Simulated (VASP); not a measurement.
Here is the system:

```
Hf31S64
1.0
   14.55712     0.00000     0.00000
   -7.27856    12.60684     0.00000
    0.00000     0.00000    13.55143
Hf S
31 64
Direct
  0.00000   0.00000   0.00000
  0.00000   0.00000   0.50000
  0.00000   0.25000   0.00000
  0.00000   0.25000   0.50000
  0.00000   0.50000   0.00000
  0.00000   0.50000   0.50000
  0.00000   0.75000   0.00000
  0.00000   0.75000   0.50000
  0.25000   0.00000   0.00000
  0.25000   0.00000   0.50000
  0.25000   0.25000   0.00000
  0.25000   0.25000   0.50000
  0.25000   0.50000   0.00000
  0.25000   0.50000   0.50000
  0.25000   0.75000   0.00000
  0.25000   0.75000   0.50000
  0.50000   0.00000   0.00000
  0.50000   0.00000   0.50000
  0.50000   0.25000   0.00000
  0.50000   0.25000   0.50000
  0.50000   0.50000   0.00000
  0.50000   0.75000   0.00000
  0.50000   0.75000   0.50000
  0.75000   0.00000   0.00000
  0.75000   0.00000   0.50000
  0.75000   0.25000   0.00000
  0.75000   0.25000   0.50000
  0.75000   0.50000   0.00000
  0.75000   0.50000   0.50000
  0.75000   0.75000   0.00000
  0.75000   0.75000   0.50000
  0.16667   0.08333   0.38198
  0.08333   0.16667   0.11803
  0.16667   0.08333   0.88197
  0.08333   0.16667   0.61803
  0.16667   0.33333   0.38198
  0.08333   0.41667   0.11803
  0.16667   0.33333   0.88197
  0.08333   0.41667   0.61803
  0.16667   0.58333   0.38198
  0.08333   0.66667   0.11803
  0.16667   0.58333   0.88197
  0.08333   0.66667   0.61803
  0.16667   0.83333   0.38198
  0.08333   0.91667   0.11803
  0.16667   0.83333   0.88197
  0.08333   0.91667   0.61803
  0.41667   0.08333   0.38198
  0.33333   0.16667   0.11803
  0.41667   0.08333   0.88197
  0.33333   0.16667   0.61803
  0.41856   0.33167   0.38502
  0.33333   0.41667   0.11803
  0.41667   0.33333   0.88197
  0.33091   0.41571   0.62094
  0.41185   0.58023   0.38486
  0.33333   0.66667   0.11803
  0.41667   0.58333   0.88197
  0.33333   0.66667   0.61803
  0.41667   0.83333   0.38198
  0.33333   0.91667   0.11803
  0.41667   0.83333   0.88197
  0.33333   0.91667   0.61803
  0.66667   0.08333   0.38198
  0.58333   0.16667   0.11803
  0.66667   0.08333   0.88197
  0.58333   0.16667   0.61803
  0.66667   0.33333   0.38198
  0.58333   0.41667   0.11803
  0.66667   0.33333   0.88197
  0.58067   0.41690   0.61506
  0.66236   0.58117   0.37793
  0.58333   0.66667   0.11803
  0.66667   0.58333   0.88197
  0.58428   0.66753   0.61910
  0.66667   0.83333   0.38198
  0.58333   0.91667   0.11803
  0.66667   0.83333   0.88197
  0.58333   0.91667   0.61803
  0.91667   0.08333   0.38198
  0.83333   0.16667   0.11803
  0.91667   0.08333   0.88197
  0.83333   0.16667   0.61803
  0.91667   0.33333   0.38198
  0.83333   0.41667   0.11803
  0.91667   0.33333   0.88197
  0.83333   0.41667   0.61803
  0.91667   0.58333   0.38198
  0.83333   0.66667   0.11803
  0.91667   0.58333   0.88197
  0.83333   0.66667   0.61803
  0.91667   0.83333   0.38198
  0.83333   0.91667   0.11803
  0.91667   0.83333   0.88197
  0.83333   0.91667   0.61803
```

Method: PBE GGA, VASP's PBE PAW potentials (set 64) (plane waves; VASP). Numerical set-up: PREC = Normal, LREAL = Auto, ISYM = 0, EDIFF = 1E-5, 400 eV cut-off, 1×1×1 Γ-centred mesh, Gaussian smearing of 0.050 eV, potentials Hf S.

The supercell is sampled at Γ alone, which is coarse: total energies, pressure and levels can be off, energies of defects by several tenths of an eV.

Problem. The ions are relaxed. What does this cell relax into?

Solution. 
```
Hf31S64
1.0
   14.55712     0.00000     0.00000
   -7.27856    12.60684     0.00000
    0.00000     0.00000    13.55143
Hf S
31 64
Cartesian
  7.27790  12.60651  13.55114
  7.27818  12.60461   6.77315
 -1.81844   3.15240  13.55124
 -1.80207   3.15989   6.77692
 10.91759   6.30307  13.55120
 10.91427   6.30283   6.77500
  9.09736   9.45472  13.55130
  9.07927   9.44455   6.77366
  3.63903   0.00119  13.55108
  3.63938   0.01962   6.77462
  1.82036   3.15314  13.55107
  1.85652   3.21854   6.78601
  0.00165   6.30329  13.55121
  0.07586   6.30128   6.78799
 -1.81863   9.45401   0.00000
 -1.80350   9.44284   6.77464
 -0.00045  12.60645  13.55122
  0.00017  12.60437   6.77683
  5.45802   3.15331  13.55135
  5.41841   3.21719   6.77800
  3.63869   6.30312  13.55120
  1.82042   9.45348  13.55125
  1.85905   9.38067   6.77475
  3.63906  12.60574  13.55128
  3.63799  12.58534   6.77597
  9.09696   3.15212  13.55117
  9.08006   3.16071   6.77701
  7.27653   6.30335   0.00010
  7.19530   6.30262   6.76792
  5.45757   9.45308  13.55111
  5.41805   9.38801   6.77177
  1.81694   1.03509   5.33084
 -0.00003   2.10082   1.44127
  1.81930   1.05041  12.10967
 -0.01840   2.08455   8.22514
 -0.02194   4.19052   5.31109
 -1.81989   5.25293   1.44142
 -0.00001   4.20228  12.10980
 -1.84419   5.24312   8.22531
 -1.83524   7.35543   5.33316
 -3.63944   8.40471   1.44163
 -1.81990   7.35372  12.10967
 -3.64391   8.40470   8.22443
 -3.63921  10.50460   5.34083
 -5.45882  11.55601   1.44158
 -3.63941  10.50551  12.10942
 -5.45981  11.55380   8.22372
  5.46186   1.03325   5.32965
  3.63911   2.10115   1.44138
  5.45901   1.05047  12.10975
  3.64114   2.07157   8.24975
  3.63520   4.08735   5.34346
  1.81972   5.25285   1.44183
  3.63924   4.20246  12.10916
  1.70330   5.18346   8.23341
  1.72332   7.39916   5.34842
  0.00001   8.40435   1.44143
  1.81968   7.35375  12.10917
 -0.02421   8.41832   8.24999
 -0.01472  10.51416   5.33037
 -1.82006  11.55598   1.44170
 -0.00011  10.50578  12.10971
 -1.82035  11.55437   8.22499
  9.09764   1.04961   5.32647
  7.27829   2.10083   1.44145
  9.09826   1.05058  12.10945
  7.29121   2.08904   8.22347
  7.29787   4.18366   5.30485
  5.45845   5.25286   1.44198
  7.27817   4.20232  12.10977
  5.54297   5.20382   8.20308
  5.54981   7.41057   5.33546
  3.63907   8.40414   1.44190
  5.45857   7.35362  12.10925
  3.64171   8.52529   8.21860
  3.63493  10.53029   5.30294
  1.81924  11.55611   1.44137
  3.63908  10.50536  12.10968
  1.81756  11.57069   8.22315
 12.73635   1.04996   5.32567
 10.91765   2.10100   1.44162
 12.73701   1.05061  12.10939
 10.91585   2.09873   8.21067
 10.91644   4.20008   5.32715
  9.09822   5.25285   1.44145
 10.91762   4.20185  12.10944
  9.10737   5.24711   8.22178
  9.11254   7.35948   5.32548
  7.27819   8.40442   1.44147
  9.09811   7.35361  12.10981
  7.29762   8.41515   8.24150
  7.29101  10.51707   5.32591
  5.45894  11.55610   1.44132
  7.27825  10.50569  12.10967
  5.46006  11.57176   8.22160
```

Problem. How much energy does the relaxation gain?

Solution. The energy (σ→0) changes by -99.2 meV/atom, in 16 ionic steps. Most of this is not the vacancy's own relaxation: the start keeps the sulfur atoms' fractional heights from a cell with a shorter c axis, so every HfS2 layer starts too thick, and sulfur throughout the cell moves back towards the hafnium planes.

```
step  E(σ→0) (eV)  max force (eV/Å)  pressure (GPa)  volume (Å³)
----  -----------  ----------------  --------------  -----------
1       -703.9800             2.102           -7.09      2486.95
2       -711.2009             1.376           -3.57      2486.95
3       -713.2408             0.606            0.61      2486.95
4       -713.3067             0.510           -0.07      2486.95
5       -713.3046             0.487            0.08      2486.95
6       -713.3827             0.201            0.19      2486.95
7       -713.3829             0.190            0.19      2486.95
8       -713.3969             0.112            0.14      2486.95
9       -713.3993             0.075            0.10      2486.95
10      -713.4035             0.044            0.07      2486.95
11      -713.4037             0.041            0.07      2486.95
12      -713.4052             0.039            0.10      2486.95
13      -713.4055             0.055            0.12      2486.95
14      -713.4061             0.038            0.13      2486.95
15      -713.4062             0.037            0.14      2486.95
16      -713.4067             0.022            0.13      2486.95
```

The cell is a supercell of layered HfS2 (P-3m1) with one Hf atom removed. Its lattice was held fixed. PBE has no dispersion correction here, and the long c axis leaves the layers too far apart. The run is not spin-polarised, so no state with unpaired spins was tried.
